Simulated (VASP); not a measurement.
# Ta3Tc (Pm-3m) in VASP: a series of runs

Runs on Ta3Tc. Level: PBEsol. Tasks: single point, relaxation of volume and atoms at fixed shape.

Program: VASP 6.6.1. These are calculated values, not measurements. Logs are shortened: lines on timing, memory, paths and dates and some standing lists are left out, and cuts for length are marked.

## 1. The cell of the first run

The structure is cubic, space group Pm-3m (No. 221). The conventional cell has a = 4.096 Å, b = 4.096 Å, c = 4.096 Å, α = 90.00°, β = 90.00°, γ = 90.00°. Within 3.8 Å of Ta (site symmetry 4/mmm) lie 8 Ta at 2.90 Å and 4 Tc at 2.90 Å. Within 3.8 Å of Tc (site symmetry m-3m) lie 12 Ta at 2.90 Å.

## 2. Single point, PBEsol

INCAR

```
SYSTEM = Ta3Tc
ALGO = Normal
EDIFF = 1E-7
ENCUT = 520
GGA = PS
ISIF = 2
ISMEAR = -1
LASPH = .True.
LCHARG = .True.
LELF = .True.
LREAL = .False.
LVHAR = .True.
LWAVE = .False.
NBANDS = 31
NELM = 80
PREC = Accurate
SIGMA = 0.05
```

KPOINTS

```
k-points
0
Gamma
  4 4 4
  0 0 0
```

POSCAR

```
Ta3Tc
1.0
    4.0956920064      0.0000000000      0.0000000000
    0.0000000000      4.0956920064      0.0000000000
    0.0000000000      0.0000000000      4.0956920064
Ta Tc
3 1
Direct
    0.0000000000      0.0000000000      0.0000000000
    0.0000000000      0.5000000000      0.5000000000
    0.5000000000      0.0000000000      0.5000000000
    0.5000000000      0.5000000000      0.0000000000
```

Potentials or basis: VASP PAW PBE potentials, release 64 (Ta_pv, Tc_pv).

Command:

```
$ cat potpaw_PBE.64/Ta_pv/POTCAR potpaw_PBE.64/Tc_pv/POTCAR > POTCAR
$ mpirun -np 1 vasp_std > vasp.out
```

OUTCAR:

```text
SYSTEM = Ta3Tc
   EDIFF = 1E-7
   ENCUT = 520
   GGA = PS
   ISIF = 2
   ISMEAR = -1
   LASPH = .True.
   LREAL = .False.
   NELM = 80
   PREC = Accurate

 ion  position               nearest neighbor table
   1  0.000  0.000  0.000-   2 2.90   3 2.90   4 2.90   2 2.90   3 2.90   2 2.90   4 2.90   2 2.90
                             3 2.90   4 2.90   3 2.90   4 2.90
   2  0.000  0.500  0.500-   1 2.90   3 2.90   4 2.90   1 2.90   4 2.90   1 2.90   3 2.90   1 2.90
                             3 2.90   4 2.90   4 2.90   3 2.90
   3  0.500  0.000  0.500-   1 2.90   2 2.90   4 2.90   1 2.90   4 2.90   2 2.90   4 2.90   4 2.90
                             1 2.90   2 2.90   1 2.90   2 2.90
   4  0.500  0.500  0.000-   1 2.90   2 2.90   3 2.90   2 2.90   3 2.90   1 2.90   3 2.90   3 2.90
                             1 2.90   2 2.90   2 2.90   1 2.90

  LATTYP: Found a simple cubic cell.
 ALAT       =     4.0956920064

  Lattice vectors:

 A1 = (   4.0956920064,   0.0000000000,   0.0000000000)
 A2 = (   0.0000000000,   4.0956920064,   0.0000000000)
 A3 = (   0.0000000000,   0.0000000000,   4.0956920064)

Analysis of symmetry for initial positions (statically):
=====================================================================
 Subroutine PRICEL returns:
 Original cell was already a primitive cell.

 Routine SETGRP: Setting up the symmetry group for a
 simple cubic supercell.

 Subroutine GETGRP returns: Found 48 space group operations
 (whereof 16 operations were pure point group operations)
 out of a pool of 48 trial point group operations.

The static configuration has the point symmetry D_4h.
 The point group associated with its full space group is O_h .

Analysis of symmetry for dynamics (positions and initial velocities):
=====================================================================
 Subroutine PRICEL returns:
 Original cell was already a primitive cell.

 Routine SETGRP: Setting up the symmetry group for a
 simple cubic supercell.

 Subroutine GETGRP returns: Found 48 space group operations
 (whereof 16 operations were pure point group operations)
 out of a pool of 48 trial point group operations.

The dynamic configuration has the point symmetry D_4h.
 The point group associated with its full space group is O_h .

 Subroutine INISYM returns: Found 48 space group operations
 (whereof 16 operations are pure point group operations),
 and found     1 'primitive' translations

----------------------------------------------------------------------------------------

                                     Primitive cell

  volume of cell :      68.7040

  direct lattice vectors                    reciprocal lattice vectors
     4.095692006  0.000000000  0.000000000     0.244158984  0.000000000  0.000000000
     0.000000000  4.095692006  0.000000000     0.000000000  0.244158984  0.000000000
     0.000000000  0.000000000  4.095692006     0.000000000  0.000000000  0.244158984

  length of vectors
     4.095692006  4.095692006  4.095692006     0.244158984  0.244158984  0.244158984

  position of ions in fractional coordinates (direct lattice)
     0.000000000  0.000000000  0.000000000
     0.000000000  0.500000000  0.500000000
     0.500000000  0.000000000  0.500000000
     0.500000000  0.500000000  0.000000000

  ion indices of the primitive-cell ions
   primitive index   ion index
                 1           1
                 2           2
                 3           3
                 4           4

----------------------------------------------------------------------------------------

 KPOINTS: k-points

Automatic generation of k-mesh.
 Grid dimensions read from file:
 generate k-points for:    4    4    4

 Generating k-lattice:

  Cartesian coordinates                     Fractional coordinates (reciprocal lattice)
     0.061039746  0.000000000  0.000000000     0.250000000  0.000000000  0.000000000
     0.000000000  0.061039746  0.000000000     0.000000000  0.250000000  0.000000000
     0.000000000  0.000000000  0.061039746     0.000000000  0.000000000  0.250000000

  Length of vectors
     0.061039746  0.061039746  0.061039746

  Shift w.r.t. Gamma in fractional coordinates (k-lattice)
     0.000000000  0.000000000  0.000000000

 Subroutine IBZKPT returns following result:
 ===========================================

 Found     10 irreducible k-points:

 Following reciprocal coordinates:
            Coordinates               Weight
  0.000000  0.000000  0.000000      1.000000
  0.250000  0.000000  0.000000      6.000000
  0.500000  0.000000  0.000000      3.000000
  0.250000  0.250000  0.000000     12.000000
  0.500000  0.250000  0.000000     12.000000
  0.500000  0.500000  0.000000      3.000000
  0.250000  0.250000  0.250000      8.000000
  0.500000  0.250000  0.250000     12.000000
  0.500000  0.500000  0.250000      6.000000
  0.500000  0.500000  0.500000      1.000000
   k-points           NKPTS =     10   k-points in BZ     NKDIM =     10   number of bands    NBANDS=     31
   number of dos      NEDOS =    301   number of ions     NIONS =      4
   total plane-waves  NPLWV =  27000
   dimension x,y,z NGX =    30 NGY =   30 NGZ =   30
   dimension x,y,z NGXF=    60 NGYF=   60 NGZF=   60
   ions per type =               3   1
   NGX,Y,Z   is equivalent  to a cutoff of  12.18, 12.18, 12.18 a.u.
   NGXF,Y,Z  is equivalent  to a cutoff of  24.35, 24.35, 24.35 a.u.
 SYSTEM =  Ta3Tc
   PREC   = accura    normal or accurate (medium, high low for compatibility)
   ISTART =      0    job   : 0-new  1-cont  2-samecut
   ICHARG =      2    charge: 1-file 2-atom 10-const
   ISPIN  =      1    spin polarized calculation?
   LNONCOLLINEAR =      F non collinear calculations
   LSORBIT =      F    spin-orbit coupling
   LASPH  =      T    aspherical Exc in radial PAW
   ENCUT  =  520.0 eV  38.22 Ry    6.18 a.u.   7.62  7.62  7.62*2*pi/ulx,y,z
   NELM   =     80;   NELMIN=  2; NELMDL= -5     # of ELM steps
   EDIFF  = 0.1E-06   stopping-criterion for ELM
   LREAL  =      F    real-space projection
   EDIFFG = 0.1E-05   stopping-criterion for IOM
   NSW    =      0    number of steps for IOM
   IBRION =     -1    ionic relax: 0-MD 1-quasi-New 2-CG
   NFREE  =      0    steps in history (QN), initial steepest desc. (CG)
   ISIF   =      2    stress and relaxation
   ISYM   =      2    0-nonsym 1-usesym 2-fastsym
   POTIM  = 0.5000    time-step for ionic-motion
   TEBEG  =    0.0;   TEEND  =   0.0 temperature during run
   PSTRESS=    0.0 pullay stress
   NELECT =      46.0000    total number of electrons
   NUPDOWN=      -1.0000    fix difference up-down
   EMIN   =  10.00;   EMAX   =-10.00  energy-range for DOS
   EFERMI =   0.00;   METHOD = LEGACY
   ISMEAR =    -1;   SIGMA  =   0.05  broadening in eV -4-tet -1-fermi 0-gaus
   EFERMI_NEDOS =   21; number of points for ismear=-14 and -15
   IALGO  =     38    algorithm
   IMIX   =      4    mixing-type and parameters
     AMIX     =   0.40;   BMIX     =  1.00
     AMIX_MAG =   1.60;   BMIX_MAG =  1.00
  volume/ion in A,a.u.               =      17.18       115.91
  Fermi-wavevector in a.u.,A,eV,Ry     =   1.432188  2.706444 27.907775  2.051164
  Thomas-Fermi vector in A             =   2.551843
   LORBIT       =      0    0 simple, 1 ext, 2 COOP (PROOUT), +10 PAW based schemes
   GGA     = PS    functional components
   LHFCALC =     F    Hartree Fock is set to
   AEXX    =    0.0000 exact exchange contribution
   IVDW    =     0    specifies the selected vdW correction
   LEPSILON=     F    determine dielectric tensor
   LRPA    =     F    only Hartree local field effects (RPA)
 non-spin polarized calculation
  energy-cutoff  :      520.00
  volume of cell :       68.70
 maximum number of plane-waves:      1856
   NGX = 15   NGY = 15   NGZ = 15

 number of electron      46.0000017 magnetization

 Free energy of the ion-electron system (eV)
  ---------------------------------------------------
  ext. energy  EPLUGINS =         0.00000000
  ---------------------------------------------------
  free energy    TOTEN  =       -48.09350712 eV

  energy without entropy =      -48.06109607  energy(sigma->0) =      -48.07730159

 E-fermi :   7.0420     XC(G=0): -12.9631

 val. band max:        7.0084643441   @ k =   0.5000   0.5000   0.2500
 cond. band min:       7.0875723538   @ k =   0.5000   0.5000   0.2500
 fundamental gap:      0.0791080097
 Fermi energy:         7.0420450959

 k-point     1 :       0.0000    0.0000    0.0000
  band No.  band energies     occupation
      1     -31.3940      2.00000
      2     -31.3940      2.00000
      3     -31.3940      2.00000
      4     -27.3995      2.00000
      5     -27.3995      2.00000
      6     -27.3995      2.00000
[... 23 lines left out ...]
     30      12.1063      0.00000
     31      12.2753      0.00000

 k-point     2 :       0.2500    0.0000    0.0000
  band No.  band energies     occupation
      1     -31.3888      2.00000
      2     -31.3888      2.00000
      3     -31.3885      2.00000
      4     -27.3381      2.00000
      5     -27.3381      2.00000
      6     -27.2951      2.00000
[... 23 lines left out ...]
     30      11.4068      0.00000
     31      11.4068      0.00000

 k-point     3 :       0.5000    0.0000    0.0000
  band No.  band energies     occupation
      1     -31.3836      2.00000
      2     -31.3836      2.00000
      3     -31.3830      2.00000
      4     -27.2582      2.00000
      5     -27.2582      2.00000
      6     -27.0447      2.00000
[... 23 lines left out ...]
     30       9.6530      0.00000
     31      10.0512      0.00000

 k-point     4 :       0.2500    0.2500    0.0000
  band No.  band energies     occupation
      1     -31.3949      2.00000
      2     -31.3840      2.00000
      3     -31.3837      2.00000
      4     -27.3935      2.00000
      5     -27.2678      2.00000
      6     -27.1239      2.00000
[... 23 lines left out ...]
     30      11.0456      0.00000
     31      11.1318      0.00000

 k-point     5 :       0.5000    0.2500    0.0000
  band No.  band energies     occupation
      1     -31.3901      2.00000
      2     -31.3897      2.00000
      3     -31.3791      2.00000
      4     -27.3137      2.00000
      5     -27.2363      2.00000
      6     -27.1684      2.00000
[... 23 lines left out ...]
     30       9.6404      0.00000
     31      11.1271      0.00000

 k-point     6 :       0.5000    0.5000    0.0000
  band No.  band energies     occupation
      1     -31.3964      2.00000
      2     -31.3964      2.00000
      3     -31.3746      2.00000
      4     -27.3596      2.00000
      5     -27.3472      2.00000
      6     -26.9502      2.00000
[... 23 lines left out ...]
     30       9.0588      0.00000
     31      10.3704      0.00000

 k-point     7 :       0.2500    0.2500    0.2500
  band No.  band energies     occupation
      1     -31.3963      2.00000
      2     -31.3963      2.00000
      3     -31.3789      2.00000
      4     -27.4968      2.00000
      5     -27.1512      2.00000
      6     -27.1512      2.00000
[... 23 lines left out ...]
     30      10.4300      0.00000
     31      11.9957      0.00000

 k-point     8 :       0.5000    0.2500    0.2500
  band No.  band energies     occupation
      1     -31.3978      2.00000
      2     -31.3970      2.00000
      3     -31.3858      2.00000
      4     -27.4992      2.00000
      5     -27.2440      2.00000
      6     -27.1790      2.00000
[... 23 lines left out ...]
     30      11.1246      0.00000
     31      11.4916      0.00000

 k-point     9 :       0.5000    0.5000    0.2500
  band No.  band energies     occupation
      1     -31.4043      2.00000
      2     -31.4043      2.00000
      3     -31.3935      2.00000
      4     -27.5890      2.00000
      5     -27.3209      2.00000
      6     -27.1941      2.00000
[... 23 lines left out ...]
     30      10.9551      0.00000
     31      11.3481      0.00000

 k-point    10 :       0.5000    0.5000    0.5000
  band No.  band energies     occupation
      1     -31.4123      2.00000
      2     -31.4123      2.00000
      3     -31.4123      2.00000
      4     -27.7308      2.00000
      5     -27.2947      2.00000
      6     -27.2947      2.00000
[... 23 lines left out ...]
     30      11.5763      0.00000
     31      11.5763      0.00000

------------------------ aborting loop because EDIFF is reached ----------------------------------------

  FORCE on cell =-STRESS in cart. coord.  units (eV):
  Direction    XX          YY          ZZ          XY          YZ          ZX
  --------------------------------------------------------------------------------------
  -------------------------------------------------------------------------------------
  Total       -0.0505652     -0.0505652     -0.0505652     -0.0000000      0.0000000     -0.0000000
  in kB       -1.1791809     -1.1791809     -1.1791809     -0.0000000      0.0000000     -0.0000000
  external PRESSURE =      -1.1791809 kB  Pullay stress =       0.0000000 kB

 VOLUME and BASIS-vectors are now :
 -----------------------------------------------------------------------------
  energy-cutoff  :      520.00
  volume of cell :       68.70
      direct lattice vectors                 reciprocal lattice vectors
     4.095692006  0.000000000  0.000000000     0.244158984  0.000000000  0.000000000
     0.000000000  4.095692006  0.000000000     0.000000000  0.244158984  0.000000000
     0.000000000  0.000000000  4.095692006     0.000000000  0.000000000  0.244158984

 POSITION                                       TOTAL-FORCE (eV/Angst)
 -----------------------------------------------------------------------------------
      0.00000      0.00000      0.00000         0.000000      0.000000      0.000000
      0.00000      2.04785      2.04785         0.000000      0.000000      0.000000
      2.04785      0.00000      2.04785         0.000000      0.000000      0.000000
      2.04785      2.04785      0.00000         0.000000      0.000000      0.000000
 -----------------------------------------------------------------------------------
    total drift:                                0.000000      0.000000     -0.000000

  FREE ENERGIE OF THE ION-ELECTRON SYSTEM (eV)
  ---------------------------------------------------
  free  energy   TOTEN  =       -48.0935071164 eV

  energy  without entropy=      -48.0610960714  energy(sigma->0) =      -48.07730159
```

It took 11 s on 1 thread of Intel Xeon 6975P-C (Granite Rapids), shared host; peak memory 0.17 GiB.

Results:

```
Free energy            : -48.0935 eV
Pressure               : -0.1 GPa
Band gap on the k mesh : zero (bands 23 and 24 overlap by 3.41 eV)
```

Levels at points of the mesh, in eV from the Fermi level:
| k point | band 20 | band 21 | band 22 | band 23 | band 24 | band 25 | band 26 | band 27 |
| --- | --- | --- | --- | --- | --- | --- | --- | --- |
| (0.00, 0.00, 0.00) | -0.20 | -0.20 | -0.20 | 2.34 | 2.34 | 3.35 | 3.35 | 3.35 |
| (0.50, 0.00, 0.00) | -1.85 | -1.28 | -1.28 | -0.40 | 0.77 | 1.48 | 1.48 | 1.60 |
| (0.50, 0.50, 0.00) | -1.45 | -1.39 | -1.28 | -1.07 | -1.07 | -0.27 | 1.84 | 1.84 |
| (0.50, 0.50, 0.50) | -0.50 | -0.50 | 0.16 | 0.16 | 0.16 | 0.97 | 0.97 | 0.97 |

Caveat: the k points lie up to 0.38 Å⁻¹ apart, too coarse for converged energies and pressures of a metal; the PAW data sets were made with another functional, which shifts forces and pressure a little; spin-orbit coupling is left out, which moves the levels of the heavy elements.

## 3. Relaxation of volume and atoms at fixed shape, PBEsol

This run uses another cell than the first one, of 17.01 Å³/atom.

INCAR

```
SYSTEM = Ta3Tc
PREC = Accurate ; ENCUT = 600
EDIFF = 1E-6 ; ISMEAR = -1
SIGMA = 0.05 ; LREAL = .False.
LASPH = .True. ; NELM = 80
ALGO = Normal ; ISIF = 8
LWAVE = .False. ; LCHARG = .False.
GGA = PS ; IBRION = 2
NSW = 80 ; EDIFFG = -0.03
```

KPOINTS

```
regular mesh
0
Gamma
  4 4 4
  0 0 0
```

POSCAR

```
Ta3Tc
1.0
    4.0825000000      0.0000000000      0.0000000000
    0.0000000000      4.0825000000      0.0000000000
    0.0000000000      0.0000000000      4.0825000000
Ta Tc
3 1
Direct
    0.0000000000      0.0000000000      0.0000000000
    0.0000000000      0.5000000000      0.5000000000
    0.5000000000      0.0000000000      0.5000000000
    0.5000000000      0.5000000000      0.0000000000
```

Potentials or basis: VASP PAW PBE potentials, release 64 (Ta_pv, Tc_pv).

Command:

```
$ cat potpaw_PBE.64/Ta_pv/POTCAR potpaw_PBE.64/Tc_pv/POTCAR > POTCAR
$ mpirun -np 1 vasp_std > vasp.out
```

It took 26 s on 1 thread of Intel Xeon 6975P-C (Granite Rapids), shared host; peak memory 0.22 GiB.

The run converged. Its results:

```
Free energy                           : -48.0940 eV
Relaxed volume                        : 17.17 Å³/atom
Relaxed cell                          : a = 4.095 Å, b = 4.095 Å, c = 4.095 Å, α = 90.00°, β = 90.00°, γ = 90.00°
Space group after relaxing (to 0.1 Å) : Pm-3m (No. 221)
Energy gained by relaxing             : 1.1 meV/atom
Ionic steps                           : 3
Pressure after relaxing               : 0.0 GPa
Band gap on the k mesh                : zero (bands 23 and 24 overlap by 3.41 eV)
```

Step by step:
```tsv
step	energy change (eV)	largest force (eV/Å)	pressure (GPa)	volume (Å³)
1	0.0000	0.0000	2.16	68.04
2	0.0224	0.0000	-5.11	70.32
3	-0.0043	0.0000	-0.01	68.69
```

Final structure:
```xyz
4
Lattice="4.0953 0.0000 0.0000 0.0000 4.0953 0.0000 0.0000 0.0000 4.0953" Properties=species:S:1:pos:R:3 pbc="T T T"
Ta    0.0000    0.0000    0.0000
Ta    0.0000    2.0477    2.0477
Ta    2.0477    0.0000    2.0477
Tc    2.0477    2.0477    0.0000
```

Levels at points of the mesh, in eV from the Fermi level:
| k point | band 20 | band 21 | band 22 | band 23 | band 24 | band 25 | band 26 | band 27 |
| --- | --- | --- | --- | --- | --- | --- | --- | --- |
| (0.00, 0.00, 0.00) | -0.20 | -0.20 | -0.20 | 2.34 | 2.34 | 3.36 | 3.36 | 3.36 |
| (0.50, 0.00, 0.00) | -1.85 | -1.29 | -1.29 | -0.40 | 0.77 | 1.48 | 1.48 | 1.60 |
| (0.50, 0.50, 0.00) | -1.45 | -1.39 | -1.28 | -1.07 | -1.07 | -0.27 | 1.84 | 1.84 |
| (0.50, 0.50, 0.50) | -0.50 | -0.50 | 0.16 | 0.16 | 0.16 | 0.98 | 0.98 | 0.98 |

Caveat: the k points lie up to 0.38 Å⁻¹ apart in the final cell, too coarse for converged energies and pressures of a metal; the PAW data sets were made with another functional, which shifts forces and pressure a little; spin-orbit coupling is left out, which moves the levels of the heavy elements.
